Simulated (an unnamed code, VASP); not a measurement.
# Ti7AlN8 (random alloy of the rock-salt TiN-AlN line, x = 0.125): VASP beside the unnamed code

Aim: how closely do two programs agree when they are given the same cell, functional and k mesh? Of the first pair: The structure shown is the start of the unnamed-code relaxation below; VASP solves that cell, so the two are compared at the walk's first step.

Method: plane waves, with VASP 6.6.1 beside it; PBE, in the unnamed code.

## 1. Set-up

The cell holds 64 atoms: 28 Ti, 32 N and 4 Al. Its edges and angles: a = 8.455 Å, b = 8.455 Å, c = 8.455 Å, α = 90.0°, β = 90.0°, γ = 90.0°. It derives from TiN (rock-salt TiN-AlN), repeated 2×2×2. Rock-salt TiN-AlN: 64 atoms, 4 of 32 Ti sites given to Al at random, cell and internal coordinates interpolated linearly between the end members (Vegard's rule); (so at first; earlier steps may have moved the atoms), displaced by a Gaussian of 0.02 A. Lattice constants are starting values near those of PBE.

Structure file:

```
Ti N Al
1.0
     8.45500    0.00000    0.00000
     0.00000    8.45500    0.00000
     0.00000    0.00000    8.45500
Ti N Al
28 32 4
Direct
  0.00384 0.99855 0.99875
  0.00413 0.24820 0.25075
  0.24924 0.99909 0.25268
  0.25010 0.25138 0.99740
  0.00213 0.99838 0.49970
  0.99836 0.24906 0.74837
  0.24736 0.00054 0.75393
  0.24823 0.25400 0.50012
  0.00028 0.50145 0.00071
  0.99952 0.75139 0.25198
  0.25268 0.75360 0.00517
  0.00038 0.50207 0.50075
  0.00054 0.75180 0.74947
  0.25284 0.75044 0.49911
  0.49920 0.00009 0.99853
  0.50095 0.25140 0.24742
  0.74937 0.00008 0.24675
  0.75083 0.24690 0.99991
  0.49994 0.99817 0.50302
  0.74708 0.00130 0.75187
  0.50125 0.50033 0.00018
  0.49927 0.74423 0.25245
  0.74967 0.49972 0.25004
  0.75059 0.74930 0.00117
  0.50518 0.49551 0.49847
  0.50009 0.74946 0.75315
  0.74699 0.50075 0.75119
  0.75133 0.75057 0.50066
  0.24746 0.00205 0.99456
  0.24941 0.25346 0.24513
  0.99740 0.99959 0.24792
  0.00271 0.25213 0.00119
  0.24779 0.99937 0.50125
  0.24800 0.24841 0.74997
  0.00176 0.99955 0.74790
  0.99849 0.25046 0.50497
  0.24917 0.49730 0.99917
  0.25221 0.75068 0.25209
  0.99929 0.50116 0.24982
  0.99670 0.74658 0.99881
  0.24522 0.49928 0.50196
  0.24953 0.75044 0.75098
  0.00089 0.50030 0.75267
  0.99849 0.75100 0.50018
  0.75165 0.99894 0.00290
  0.75040 0.25174 0.24774
  0.50075 0.00200 0.24797
  0.49618 0.25266 0.00097
  0.75465 0.99561 0.50292
  0.75204 0.24957 0.74857
  0.49853 0.00123 0.74729
  0.49976 0.25206 0.50177
  0.75146 0.50056 0.00161
  0.75517 0.75103 0.24976
  0.49735 0.49878 0.24764
  0.49959 0.75234 0.00051
  0.75213 0.50598 0.49941
  0.74932 0.75161 0.74924
  0.50306 0.49974 0.74854
  0.49983 0.75274 0.50088
  0.24822 0.50296 0.25121
  0.25047 0.50028 0.74841
  0.50386 0.25080 0.74716
  0.75190 0.25011 0.49956
```

## 2. The unnamed code: relaxation, PBE

The unnamed code runs on its default PAW (the set named soft_2) files.

The two programs are compared at the cell with which this relaxation starts, whose forces are those of its first step.

input.yaml reads:

```yaml
crystal:
  lattice:
    - [8.455, 0.0, 0.0]
    - [0.0, 8.455, 0.0]
    - [0.0, 0.0, 8.455]
  atoms:
    - { symbol: Ti, position: [0.00384, 0.99855, 0.99875] }
    - { symbol: "N", position: [0.24746, 0.00205, 0.99456] }
    - { symbol: Ti, position: [0.00413, 0.2482, 0.25075] }
    - { symbol: "N", position: [0.24941, 0.25346, 0.24513] }
    - { symbol: Ti, position: [0.24924, 0.99909, 0.25268] }
    - { symbol: "N", position: [0.9974, 0.99959, 0.24792] }
    - { symbol: Ti, position: [0.2501, 0.25138, 0.9974] }
    - { symbol: "N", position: [0.00271, 0.25213, 0.00119] }
    - { symbol: Ti, position: [0.00213, 0.99838, 0.49971] }
    - { symbol: "N", position: [0.24779, 0.99937, 0.50125] }
    - { symbol: Ti, position: [0.99836, 0.24906, 0.74837] }
    - { symbol: "N", position: [0.248, 0.24841, 0.74997] }
    - { symbol: Ti, position: [0.24736, 0.00055, 0.75393] }
    - { symbol: "N", position: [0.00176, 0.99955, 0.7479] }
    - { symbol: Ti, position: [0.24823, 0.254, 0.50012] }
    - { symbol: "N", position: [0.99849, 0.25045, 0.50497] }
    - { symbol: Ti, position: [0.00028, 0.50146, 0.00071] }
    - { symbol: "N", position: [0.24917, 0.4973, 0.99917] }
    - { symbol: Ti, position: [0.99951, 0.75139, 0.25198] }
    - { symbol: "N", position: [0.2522, 0.75068, 0.25209] }
    - { symbol: Al, position: [0.24822, 0.50296, 0.25121] }
    - { symbol: "N", position: [0.99929, 0.50116, 0.24982] }
    - { symbol: Ti, position: [0.25268, 0.7536, 0.00517] }
    - { symbol: "N", position: [0.9967, 0.74658, 0.99881] }
    - { symbol: Ti, position: [0.00038, 0.50207, 0.50075] }
    - { symbol: "N", position: [0.24522, 0.49928, 0.50196] }
    - { symbol: Ti, position: [0.00054, 0.7518, 0.74947] }
    - { symbol: "N", position: [0.24953, 0.75044, 0.75097] }
    - { symbol: Al, position: [0.25047, 0.50028, 0.74841] }
    - { symbol: "N", position: [0.00089, 0.50029, 0.75267] }
    - { symbol: Ti, position: [0.25284, 0.75044, 0.49911] }
    - { symbol: "N", position: [0.99849, 0.751, 0.50018] }
    - { symbol: Ti, position: [0.49919, 0.0001, 0.99853] }
    - { symbol: "N", position: [0.75165, 0.99894, 0.0029] }
    - { symbol: Ti, position: [0.50095, 0.2514, 0.24741] }
    - { symbol: "N", position: [0.7504, 0.25175, 0.24774] }
    - { symbol: Ti, position: [0.74937, 8.0e-05, 0.24675] }
    - { symbol: "N", position: [0.50075, 0.002, 0.24797] }
    - { symbol: Ti, position: [0.75083, 0.2469, 0.99991] }
    - { symbol: "N", position: [0.49618, 0.25265, 0.00097] }
    - { symbol: Ti, position: [0.49994, 0.99817, 0.50301] }
    - { symbol: "N", position: [0.75465, 0.99561, 0.50292] }
    - { symbol: Al, position: [0.50385, 0.2508, 0.74716] }
    - { symbol: "N", position: [0.75204, 0.24957, 0.74857] }
    - { symbol: Ti, position: [0.74709, 0.0013, 0.75188] }
    - { symbol: "N", position: [0.49853, 0.00123, 0.74729] }
    - { symbol: Al, position: [0.7519, 0.25011, 0.49956] }
    - { symbol: "N", position: [0.49976, 0.25206, 0.50178] }
    - { symbol: Ti, position: [0.50125, 0.50033, 0.00018] }
    - { symbol: "N", position: [0.75146, 0.50055, 0.00161] }
    - { symbol: Ti, position: [0.49927, 0.74424, 0.25246] }
    - { symbol: "N", position: [0.75517, 0.75104, 0.24976] }
    - { symbol: Ti, position: [0.74968, 0.49972, 0.25004] }
    - { symbol: "N", position: [0.49735, 0.49878, 0.24764] }
    - { symbol: Ti, position: [0.75059, 0.7493, 0.00117] }
    - { symbol: "N", position: [0.49959, 0.75233, 0.00051] }
    - { symbol: Ti, position: [0.50518, 0.49551, 0.49847] }
    - { symbol: "N", position: [0.75213, 0.50598, 0.49941] }
    - { symbol: Ti, position: [0.5001, 0.74946, 0.75315] }
    - { symbol: "N", position: [0.74932, 0.75161, 0.74924] }
    - { symbol: Ti, position: [0.74699, 0.50074, 0.75119] }
    - { symbol: "N", position: [0.50306, 0.49974, 0.74854] }
    - { symbol: Ti, position: [0.75133, 0.75057, 0.50066] }
    - { symbol: "N", position: [0.49983, 0.75274, 0.50087] }
kpoints:
  mp_grid: { grid: [2, 2, 2] }
hamiltonian:
  xc: pbe
scf:
  occupations: { method: fermi_dirac, width: 0.1 }
output:
  forces: true
relax:
  f_tol: 0.04
  max_steps: 150
  cell: {}
```

Run with:

```bash
$ dft run input.yaml --threads 4 --pin off --max-ram 8192MiB --backend cpu --events-out ev --progress --plain --runs-dir out
```

Numbers of over 12 decimals in the logs are rounded to 6 here.

What it wrote:

```text
Engine: dft, aarch64-unknown-linux-gnu
Pseudopotentials: kind: paw
Pseudopotential: Ti, paw, valence charge 12, recommended cutoff 420 eV (normal), Ti.paw
Pseudopotential: N, paw, valence charge 5, recommended cutoff 420 eV (normal), N.paw
Pseudopotential: Al, paw, valence charge 3, recommended cutoff 420 eV (normal), Al.paw
Functional definition: PBE
  parameter kappa = 0.804
  parameter beta = 0.066725
  exchange = pbe_x(kappa = kappa, mu = beta*pi^2/3)
  correlation = pbe_c(beta = beta)
Crystal: 64 atoms, lattice volume = 604.423 Å³
Basis set: ecut = 420 eV, 11753 PW (Γ), exchange–correlation on 120×120×120 points (8 copies of the dense FFT grid, shifted against one another)
Bands: 318, of which v1, the nominal top of the filled ones, is band 254 counted from 1 (253 counted from 0)
Symmetry: 1 space group operations
Space group: P1 (ITA 1), of the structure as read, at distance tolerance 8.5e-5 Å
k-points: 8
Non-local potential: Ti, projectors of the file, l = 0: 3, l = 1: 2, l = 2: 3, l = 3: 1
Non-local potential: N, projectors of the file, l = 0: 2, l = 1: 2, l = 2: 1
Non-local potential: Al, projectors of the file, l = 0: 2, l = 1: 2, l = 2: 1
PAW form: soft (Blöchl's): semilocal exchange-correlation on the pseudo side does not see the compensation charge
PAW one-centre angular grid: Ti, 590 points (default); XC on 64 Gauss nodes
PAW one-centre angular grid: N, 110 points (default); XC on 64 Gauss nodes
PAW one-centre angular grid: Al, 110 points (default); XC on 64 Gauss nodes
Initial density: superposition of atomic densities (neutral atoms: chi_scale 0, normalization atom), corrected by the library's trained network
Initial wavefunctions: pseudopotential atomic-orbital guess
Functional: x = pbe(κ = 0.804, μ = 0.219515), c = pbe(β = 0.066725)
SCF iter   1: F=—  HF=-84531.028644 eV  |F-HF|=—  |Δ(HF+E_count)|=         —  Δρ=4.59e-3  dr2=4.02e-1  ethr=1.77e-3  ⟨swp⟩=4.0  Hψ=9382  notcnv=0
preconditioner: auto → Kerker (q_TF=auto, 2.650 Å⁻¹)  [metal: Δε(μ)=0.020 eV  Ē_g=8.602 eV  σ=0.100 eV  W_gap=0.05  n_scr=178 (ndim 8)  ℏωp=25.5 eV  f_vac=0.000  D(μ)=25.84/eV (n_scr^D=250)]
SCF iter   2: F=—  HF=-84531.007796 eV  |F-HF|=—  |Δ(HF+E_count)|=   2.08e-2  Δρ=2.37e-3  dr2=1.45e-1  ethr=7.91e-5  ⟨swp⟩=1.0  Hψ=2928  notcnv=0
SCF iter   3: F=—  HF=-84530.999308 eV  |F-HF|=—  |Δ(HF+E_count)|=   8.49e-3  Δρ=4.63e-4  dr2=9.75e-3  ethr=2.85e-5  ⟨swp⟩=1.1  Hψ=2548  notcnv=0
SCF iter   4: F=—  HF=-84530.998010 eV  |F-HF|=—  |Δ(HF+E_count)|=   1.30e-3  Δρ=2.11e-4  dr2=7.73e-4  ethr=1.92e-6  ⟨swp⟩=2.0  Hψ=3369  notcnv=0
SCF iter   5: F=—  HF=-84530.997845 eV  |F-HF|=—  |Δ(HF+E_count)|=   1.65e-4  Δρ=6.43e-5  dr2=6.01e-5  ethr=1.52e-7  ⟨swp⟩=2.0  Hψ=3450  notcnv=0
SCF iter   6: F=—  HF=-84530.993304 eV  |F-HF|=—  |Δ(HF+E_count)|=   4.54e-3  Δρ=3.36e-5  dr2=1.07e-5  ethr=1.18e-8  ⟨swp⟩=2.0  Hψ=4667  notcnv=0
SCF iter   7: F=—  HF=-84530.993303 eV  |F-HF|=—  |Δ(HF+E_count)|=   1.07e-6  Δρ=8.14e-6  dr2=7.64e-7  ethr=2.11e-9  ⟨swp⟩=2.0  Hψ=3435  notcnv=0
SCF iter   8: F=—  HF=-84530.993302 eV  |F-HF|=—  |Δ(HF+E_count)|=   1.15e-7  Δρ=2.73e-6  dr2=1.16e-7  ethr=1.97e-11  ⟨swp⟩=4.1  Hψ=7590  notcnv=0
SCF iter   9: F=-84530.993302 eV  HF=-84530.993302 eV  |F-HF|=1.34e-8  |Δ(HF+E_count)|=   1.18e-8  Δρ=9.76e-7  dr2=1.60e-8  ethr=1.97e-11  ⟨swp⟩=3.1  Hψ=5780  notcnv=0
SCF 1 converged in 9 iterations: F = -84530.993302 eV  dr2 = 1.60e-8
  greatest PAW one-centre occupation: 0.999 electrons in one spin orbital (limit 2), on the Ti atom at site 6 (counted from 0), in its partial waves of l = 0
relax step   1: F+E_penalty+E_count = -84530.99330246 eV  Δ(F+E_penalty+E_count) = +0.000e0 eV  max|allowed force component| = 1.961e0 eV/Å  Δτ_max = 0.0000 Å  P = +1.727 GPa  Ω = 604.423 Å³  (9 SCF iters, dr2 threshold 1.00e-7 eV, accepted)
Crystal: 64 atoms, lattice volume = 606.731 Å³
Basis set: ecut = 420 eV, 11813 PW (Γ), exchange–correlation on 120×120×120 points (8 copies of the dense FFT grid, shifted against one another)
Initial density: handed on by an earlier stage of this run
Initial wavefunctions: those handed on with the density
iter 1 solved again at ethr=1.69e-4 eV; its pass at ethr=3.10e-3 eV (dr2=8.60e-1 eV) is discarded
SCF iter   1: F=—  HF=-84532.504638 eV  |F-HF|=—  |Δ(HF+E_count)|=         —  Δρ=7.65e-3  dr2=8.53e-1  ethr=1.69e-4  ⟨swp⟩=1.9  Hψ=11304  notcnv=0
preconditioner: auto → Kerker (q_TF=auto, 2.649 Å⁻¹)  [metal: Δε(μ)=0.008 eV  Ē_g=8.553 eV  σ=0.100 eV  W_gap=0.02  n_scr=178 (ndim 8)  ℏωp=25.4 eV  f_vac=0.000  D(μ)=24.33/eV (n_scr^D=202)]
SCF iter   2: F=—  HF=-84532.438192 eV  |F-HF|=—  |Δ(HF+E_count)|=   6.64e-2  Δρ=3.91e-3  dr2=2.66e-1  ethr=1.68e-4  ⟨swp⟩=1.0  Hψ=2544  notcnv=0
SCF iter   3: F=—  HF=-84532.403793 eV  |F-HF|=—  |Δ(HF+E_count)|=   3.44e-2  Δρ=7.84e-4  dr2=9.84e-3  ethr=5.23e-5  ⟨swp⟩=2.0  Hψ=3212  notcnv=0
[...]
atom  12  N      0.00009941    -0.00127499    -0.00098615
  atom  13  Ti    -0.00244556    -0.00179295     0.00109308
  atom  14  N     -0.00015324    -0.00003297     0.00121695
  atom  15  Ti     0.00345553    -0.00011221    -0.00244801
  atom  16  N      0.00273040    -0.00086815    -0.00031195
  atom  17  Ti    -0.00398300    -0.00028834    -0.00144150
  atom  18  N     -0.00005515    -0.00014082     0.00005205
  atom  19  Ti     0.00131295    -0.00066064     0.00460218
  atom  20  N      0.00067226    -0.00103998     0.00039400
  atom  21  Al     0.00050276     0.00066834     0.00093279
  atom  22  N     -0.00240131     0.00093168    -0.00039639
  atom  23  Ti    -0.00156130     0.00297306     0.00063834
  atom  24  N      0.00127399    -0.00017086     0.00097931
  atom  25  Ti     0.00315891     0.00013845     0.00242048
  atom  26  N      0.00048291    -0.00151346     0.00144325
  atom  27  Ti    -0.00083502    -0.00241931    -0.00585338
  atom  28  N      0.00074593     0.00015768    -0.00081122
  atom  29  Al    -0.00171025     0.00210769    -0.00217871
  atom  30  N     -0.00008169     0.00060774     0.00023584
  atom  31  Ti    -0.00255816    -0.00031713     0.00024250
  atom  32  N     -0.00069018    -0.00033587    -0.00068093
  atom  33  Ti     0.00084199    -0.00357490    -0.00213097
  atom  34  N     -0.00092855     0.00041553     0.00110040
  atom  35  Ti    -0.00064981     0.00330886     0.00478457
[...]
atom  57  Ti     0.00068324    -0.00250515    -0.00359103
  atom  58  N      0.00054577     0.00063395    -0.00026775
  atom  59  Ti    -0.00011791     0.00319943    -0.00303424
  atom  60  N     -0.00067732    -0.00037099     0.00137867
  atom  61  Ti     0.00234236    -0.00175841     0.00041567
  atom  62  N      0.00079359     0.00297783     0.00028363
  atom  63  Ti     0.00085614     0.00057138     0.00257393
  atom  64  N      0.00066642    -0.00002590    -0.00027285
  max |Σ_I F_I| component: 6.73e-6 eV/Å
--- Stress (GPa, compression-positive) ---
        0.026708      -0.000269      -0.001419
       -0.000269       0.021043       0.001361
       -0.001419       0.001361       0.013606
  P = ⅓ Tr σ = 0.0205 GPa (0.205 kbar)
--- Relaxed structure (6 steps of the walk, 6 accepted, 1 SCFs on fresh bases) ---
  F+E_penalty+E_count = -84532.82508271 eV   max|allowed force component| = 5.853e-3 eV/Å   (the final SCF, on the basis selected at the relaxed cell)
  cell:  # Å, volume = 605.8125 Å³
    - [8.460336, 0.00241237, 0.00321921]
    - [0.00241237, 8.463878, -0.000854572]
    - [0.00321921, -0.000854572, 8.460213]
  atoms:
    - { symbol: Ti, position: [0.000756508, 1.002143, 0.999416] }
    - { symbol: N, position: [0.249951, 0.000112745, 1.000405] }
    - { symbol: Ti, position: [-0.000248278, 0.248502, 0.247768] }
    - { symbol: N, position: [0.250958, 0.260187, 0.250954] }
    - { symbol: Ti, position: [0.250799, 1.001166, 0.250693] }
    - { symbol: N, position: [1.001116, 1.000036, 0.249991] }
    - { symbol: Ti, position: [0.248575, 0.245226, 1.002542] }
    - { symbol: N, position: [-0.000837286, 0.250052, -0.000659513] }
    - { symbol: Ti, position: [0.00249921, 0.998744, 0.500779] }
    - { symbol: N, position: [0.249889, 1.001336, 0.499649] }
    - { symbol: Ti, position: [1.000191, 0.248669, 0.752657] }
    - { symbol: N, position: [0.257463, 0.258685, 0.748829] }
    - { symbol: Ti, position: [0.249172, -0.000470266, 0.749425] }
    - { symbol: N, position: [0.00107812, 1.000896, 0.750336] }
    - { symbol: Ti, position: [0.248697, 0.246032, 0.497473] }
    - { symbol: N, position: [0.991079, 0.249834, 0.501311] }
    - { symbol: Ti, position: [-0.00461068, 0.498457, -0.000429594] }
    - { symbol: N, position: [0.250291, 0.500655, 1.000985] }
    - { symbol: Ti, position: [0.997786, 0.752108, 0.250666] }
    - { symbol: N, position: [0.250136, 0.741564, 0.250015] }
    - { symbol: Al, position: [0.249322, 0.501900, 0.249050] }
    - { symbol: N, position: [1.009663, 0.500663, 0.250127] }
    - { symbol: Ti, position: [0.250953, 0.755485, -0.00116887] }
    - { symbol: N, position: [0.999918, 0.750840, 1.000256] }
    - { symbol: Ti, position: [-0.00305426, 0.501748, 0.500682] }
    - { symbol: N, position: [0.249999, 0.499228, 0.498933] }
    - { symbol: Ti, position: [-0.00139241, 0.751896, 0.749659] }
    - { symbol: N, position: [0.251141, 0.740158, 0.750254] }
    - { symbol: Al, position: [0.252743, 0.498052, 0.751265] }
    - { symbol: N, position: [0.010784, 0.499425, 0.750194] }
    - { symbol: Ti, position: [0.250759, 0.754679, 0.501343] }
    - { symbol: N, position: [0.998939, 0.750393, 0.499878] }
    - { symbol: Ti, position: [0.499588, 0.000637319, 1.000841] }
    - { symbol: N, position: [0.750495, 1.000562, 0.000449233] }
    - { symbol: Ti, position: [0.500417, 0.249182, 0.248875] }
    - { symbol: N, position: [0.749048, 0.251067, 0.259280] }
    - { symbol: Ti, position: [0.749602, -0.000328101, 0.248062] }
    - { symbol: N, position: [0.499247, 0.0010897, 0.249835] }
    - { symbol: Ti, position: [0.751613, 0.251168, 1.001193] }
    - { symbol: N, position: [0.501281, 0.250323, -0.0084086] }
    - { symbol: Ti, position: [0.497650, 0.996416, 0.499136] }
    - { symbol: N, position: [0.750223, 1.007256, 0.500074] }
    - { symbol: Al, position: [0.500622, 0.252390, 0.747498] }
    - { symbol: N, position: [0.743089, 0.251314, 0.743205] }
    - { symbol: Ti, position: [0.751680, -0.00380507, 0.752458] }
    - { symbol: N, position: [0.499486, 0.00820912, 0.750075] }
    - { symbol: Al, position: [0.747886, 0.248325, 0.502882] }
    - { symbol: N, position: [0.507063, 0.249869, 0.506529] }
    - { symbol: Ti, position: [0.505364, 0.500346, 0.00240636] }
    - { symbol: N, position: [0.750388, 0.499946, 0.000353057] }
    - { symbol: Ti, position: [0.502676, 0.751579, 0.250701] }
    - { symbol: N, position: [0.750330, 0.749452, 0.250881] }
    - { symbol: Ti, position: [0.750286, 0.500884, 0.248875] }
    - { symbol: N, position: [0.490360, 0.499804, 0.249664] }
    - { symbol: Ti, position: [0.749605, 0.749576, -0.000602986] }
    - { symbol: N, position: [0.500519, 0.750905, -0.000759322] }
    - { symbol: Ti, position: [0.503110, 0.504524, 0.497311] }
    - { symbol: N, position: [0.750130, 0.492161, 0.500079] }
    - { symbol: Ti, position: [0.501893, 0.751120, 0.749431] }
    - { symbol: N, position: [0.749672, 0.749444, 0.749581] }
    - { symbol: Ti, position: [0.751519, 0.504254, 0.751631] }
    - { symbol: N, position: [0.492129, 0.494091, 0.750081] }
    - { symbol: Ti, position: [0.749525, 0.749509, 0.500797] }
    - { symbol: N, position: [0.501188, 0.750589, 0.500641] }
```

It took 3.6 min on 4 threads of Arm Neoverse V2, shared host; peak memory 4.5 GiB.

(Continued in part 2 of 2.)

[Lines on the potential files, build, host, timing and source positions are cut from VASP's logs without a mark.]

[Logs are printed without paths, hosts, clocks, repeated set-up lines and the standing remarks that a program may print on its own settings, such as how far it seeks lower states.]

[Hosts, paths, dates, database ids (printed as entryN), source tags and the programs' standing remarks are cut or masked in the printed files.]

[VASP runs that did not converge can be left out without a line of their own.]
